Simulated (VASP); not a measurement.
All values below come from PBEsol GGA, VASP's PBE PAW potentials (set 64) (plane waves; VASP).

The input files of a VASP run:

INCAR:
```
! general
SYSTEM  = PbS
PREC    = Accurate
ENCUT   = 500   ! plane-wave cut-off (eV)
LREAL   = .False.
LASPH   = .True.   ! aspherical one-centre terms

! electronic loop
EDIFF   = 1E-6   ! SCF stop (eV)
NELM    = 100   ! most electronic steps
ALGO    = Normal   ! blocked Davidson
LMAXMIX = 4

! smearing
ISMEAR  = 0
SIGMA   = 0.05   ! width (eV)

! functional
GGA     = PS   ! PBEsol

! ions
IBRION  = 2
NSW     = 40
ISIF    = 3   ! ions, shape and volume
EDIFFG  = -0.02   ! ionic stop
PSTRESS = 100

! output
LWAVE   = .False.
LCHARG  = .False.
```

POSCAR:
```
PbS
1.0
  0.0000000000   2.8795834044   2.8795834044
  2.8795834044   0.0000000000   2.8795834044
  2.8795834044   2.8795834044   0.0000000000
Pb S
1 1
Cartesian
  0.0000000000   0.0000000000   0.0000000000
  2.8795834044   2.8795834044   2.8795834044
```

**KPOINTS**
```
Automatic mesh
0
Gamma
8 8 8
0 0 0
```

POTCAR, in this order: Pb_d S (PBE.64 set). Program: vasp_std.

What VASP printed:

File OUTCAR:
```
 ion  position               nearest neighbor table
   1  0.000  0.000  0.000-   2 2.88   2 2.88   2 2.88   2 2.88   2 2.88   2 2.88
   2  0.500  0.500  0.500-   1 2.88   1 2.88   1 2.88   1 2.88   1 2.88   1 2.88
  LATTYP: Found a face centered cubic cell.
 ALAT       =     5.7591668088
 Subroutine PRICEL returns:
 Original cell was already a primitive cell.
 Subroutine GETGRP returns: Found 48 space group operations
The static configuration has the point symmetry O_h .
The dynamic configuration has the point symmetry O_h .
 Subroutine INISYM returns: Found 48 space group operations
 Subroutine IBZKPT returns following result:
 Found     29 irreducible k-points:

 Following reciprocal coordinates:
            Coordinates               Weight
  0.000000  0.000000  0.000000      1.000000
  0.125000  0.000000  0.000000      8.000000
  0.250000  0.000000  0.000000      8.000000
  0.375000  0.000000  0.000000      8.000000
  0.500000  0.000000  0.000000      4.000000
  0.125000  0.125000  0.000000      6.000000
  0.250000  0.125000  0.000000     24.000000
  0.375000  0.125000  0.000000     24.000000
  0.500000  0.125000  0.000000     24.000000
...
```

**OSZICAR**
```
       N       E                     dE             d eps       ncg     rms          rms(c)
DAV:   1     0.153198419968E+03    0.15320E+03   -0.96473E+03   812   0.149E+03
DAV:   2     0.214817429656E+01   -0.15105E+03   -0.14758E+03   890   0.356E+02
DAV:   3    -0.945979401273E+01   -0.11608E+02   -0.11439E+02  1034   0.102E+02
DAV:   4    -0.973760292035E+01   -0.27781E+00   -0.27751E+00   904   0.181E+01
DAV:   5    -0.974964185841E+01   -0.12039E-01   -0.12039E-01  1202   0.372E+00    0.527E+00
DAV:   6    -0.940723123043E+01    0.34241E+00   -0.10084E+00  1244   0.918E+00    0.368E+00
DAV:   7    -0.940298863310E+01    0.42426E-02   -0.11078E-01   942   0.208E+00    0.182E+00
DAV:   8    -0.940259678443E+01    0.39185E-03   -0.93700E-03   944   0.126E+00    0.101E-01
DAV:   9    -0.940248430366E+01    0.11248E-03   -0.12407E-03  1288   0.363E-01    0.866E-02
DAV:  10    -0.940253463098E+01   -0.50327E-04   -0.14264E-04   890   0.104E-01    0.313E-02
DAV:  11    -0.940253212756E+01    0.25034E-05   -0.35311E-05  1216   0.781E-02    0.122E-02
DAV:  12    -0.940253237988E+01   -0.25232E-06   -0.21715E-06   884   0.153E-02
   1 F= -.64219001E+01 E0= -.64218405E+01  d E =-.642190E+01
       N       E                     dE             d eps       ncg     rms          rms(c)
DAV:   1    -0.114608173400E+02   -0.20583E+01   -0.66516E+01  1034   0.144E+02    0.982E+00
DAV:   2    -0.936862947952E+01    0.20922E+01   -0.45721E+00   998   0.546E+01    0.293E+00
DAV:   3    -0.908093740570E+01    0.28769E+00   -0.12482E+00  1010   0.229E+01    0.643E-01
DAV:   4    -0.908486636794E+01   -0.39290E-02   -0.33644E-02   952   0.185E+00    0.323E-01
DAV:   5    -0.908662321304E+01   -0.17568E-02   -0.37127E-03  1012   0.729E-01    0.758E-02
DAV:   6    -0.908681799727E+01   -0.19478E-03   -0.42678E-04  1200   0.190E-01    0.246E-02
DAV:   7    -0.908680084643E+01    0.17151E-04   -0.31818E-05   884   0.410E-02    0.530E-03
DAV:   8    -0.908679950298E+01    0.13434E-05   -0.34175E-06  1040   0.142E-02    0.202E-03
DAV:   9    -0.908679939961E+01    0.10337E-06   -0.13416E-07   448   0.743E-03
   2 F= -.64205852E+01 E0= -.64205852E+01  d E =0.131492E-02
       N       E                     dE             d eps       ncg     rms          rms(c)
DAV:   1    -0.983602339358E+01   -0.74922E+00   -0.18458E+01  1028   0.923E+01    0.448E+00
DAV:   2    -0.936575952199E+01    0.47026E+00   -0.10190E+00   992   0.200E+01    0.157E+00
DAV:   3    -0.928363180855E+01    0.82128E-01   -0.35656E-01  1016   0.116E+01    0.301E-01
DAV:   4    -0.928418157675E+01   -0.54977E-03   -0.90420E-03   812   0.105E+00    0.124E-01
DAV:   5    -0.928421726825E+01   -0.35691E-04   -0.62369E-04  1074   0.331E-01    0.489E-02
DAV:   6    -0.928422815594E+01   -0.10888E-04   -0.95469E-05  1230   0.106E-01    0.156E-02
DAV:   7    -0.928422703905E+01    0.11169E-05   -0.43285E-06   854   0.229E-02    0.619E-03
DAV:   8    -0.928422841105E+01   -0.13720E-05   -0.26087E-06   854   0.167E-02    0.149E-03
DAV:   9    -0.928422835037E+01    0.60679E-07   -0.18229E-07   442   0.805E-03
   3 F= -.64651796E+01 E0= -.64651796E+01  d E =-.432795E-01
```

File OUTCAR:
```
------------------------ aborting loop because EDIFF is reached ----------------------------------------
  FORCE on cell =-STRESS in cart. coord.  units (eV):
  Direction    XX          YY          ZZ          XY          YZ          ZX
  --------------------------------------------------------------------------------------
  Total        2.8039948      2.8039948      2.8039948      0.0000000     -0.0000000      0.0000000
  in kB       99.4659922     99.4659922     99.4659922      0.0000000     -0.0000000      0.0000000
  external PRESSURE =      -0.5340078 kB  Pullay stress =     100.0000000 kB
  volume of cell :       45.17
      direct lattice vectors                 reciprocal lattice vectors
     0.000000000  2.826578549  2.826578549    -0.176892307  0.176892307  0.176892307
     2.826578549  0.000000000  2.826578549     0.176892307 -0.176892307  0.176892307
     2.826578549  2.826578549 -0.000000000     0.176892307  0.176892307 -0.176892307
  FREE ENERGIE OF THE ION-ELECTRON SYSTEM (eV)
  ---------------------------------------------------
  free  energy   TOTEN  =        -9.2842283504 eV

  energy  without entropy=       -9.2842283503  energy(sigma->0) =       -9.28422835
  enthalpy is  TOTEN    =        -6.4651795784 eV   P V=        2.8190487720

 reached required accuracy - stopping structural energy minimisation
```
(Selected blocks of OUTCAR.)

File CONTCAR:
```
PbS
   1.00000000000000
     0.0000000000000000    2.8265785491409674    2.8265785491409674
     2.8265785491409674    0.0000000000000000    2.8265785491409674
     2.8265785491409674    2.8265785491409674   -0.0000000000000000
  Pb              S
     1     1
Direct
     0.0000000000000000    0.0000000000000000    0.0000000000000000
     0.5000000000000000    0.5000000000000000    0.5000000000000000
```

OUTCAR:
```
 val. band max:        7.5647007634   @ k =   0.5000   0.0000   0.0000

 cond. band min:       7.9606439150   @ k =   0.5000   0.0000   0.0000


 Fermi energy:         7.7613025812

 k-point     1 :       0.0000    0.0000    0.0000
  band No.  band energies     occupation
      1      -9.3379      2.00000
      2      -9.3379      2.00000
      3      -9.3379      2.00000
      4      -9.3306      2.00000
      5      -9.3306      2.00000
      6      -7.3136      2.00000
      7       1.9631      2.00000
      8       4.7842      2.00000
      9       4.7842      2.00000
     10       4.7842      2.00000
     11      13.3166      0.00000
     12      13.3166      0.00000
     13      13.3166      0.00000
     14      13.9737      0.00000

 k-point     2 :       0.1250    0.0000    0.0000
  band No.  band energies     occupation
      1      -9.3412      2.00000
      2      -9.3412      2.00000
      3      -9.3375      2.00000
      4      -9.3243      2.00000
      5      -9.3243      2.00000
      6      -7.1462      2.00000
      7       1.1876      2.00000
      8       4.8421      2.00000
      9       4.8421      2.00000
     10       5.4082      2.00000
     11      11.6919      0.00000
     12      12.2241      0.00000
     13      12.2241      0.00000
     14      14.0715      0.00000

 k-point     3 :       0.2500    0.0000    0.0000
  band No.  band energies     occupation
      1      -9.3619      2.00000
      2      -9.3619      2.00000
      3      -9.3381      2.00000
      4      -9.2962      2.00000
      5      -9.2962      2.00000
      6      -6.6718      2.00000
      7      -0.2248      2.00000
      8       5.0054      2.00000
      9       5.0054      2.00000
     10       6.3671      2.00000
     11       9.9062      0.00000
     12      10.7477      0.00000
     13      10.7477      0.00000
     14      14.2700      0.00000

 k-point     4 :       0.3750    0.0000    0.0000
  band No.  band energies     occupation
...
```

Energy and stress use the plane-wave basis of the starting cell. Unless said otherwise, spin-orbit coupling is left out, though it shifts the bands of the heavy elements here. The band edges are the extremes on the 8 × 8 × 8 mesh alone. Pressure can invert the band edges of PbS at L, and without spin-orbit coupling inverted bands cross near L, between mesh points, so these edges don't prove a gap.

The structure was generated: PbS was put into the rock salt type (Fm-3m), its phase at ambient pressure (galena). At the pressure used here, measured PbS has left this phase for an orthorhombic one. This run relaxes it under an external pressure of 10 GPa. Symmetry was kept, so distortions that lower it aren't found.
